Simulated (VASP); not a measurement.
GaN (wurtzite) is relaxed at rising pressure, each step from the one before. Symmetry mostly holds the structure type, and other phases were not tried. The k-mesh is the same at every pressure shown.

Data:

```
GaN
1.0
    1.58968    -2.75341     0.00000
    1.58968     2.75341     0.00000
    0.00000     0.00000     5.17918
Ga N
2 2
Direct
  0.66667   0.33333   0.50012
  0.33333   0.66667   0.00012
  0.66667   0.33333   0.87688
  0.33333   0.66667   0.37688
```

All values below come from PBEsol GGA, VASP's PBE PAW potentials (set 64) (plane waves; VASP). Numerical set-up: 620 eV cut-off, 8×8×5 Γ-centred mesh, Gaussian smearing of 0.050 eV, potentials Ga_d N.

```csv
P (GPa),V (Å³/atom),H − H(0) (eV/atom),space group,k-mesh
0,11.33,0.000,P6_3mc,8×8×5
5,11.07,0.350,P6_3mc,8×8×5
10,10.82,0.692,P6_3mc,8×8×5
20,10.40,1.354,P6_3mc,8×8×5
30,10.05,1.993,P6_3mc,8×8×5
45,9.62,2.913,P6_3mc,8×8×5
```

Pressures at which the relaxation failed are left out.
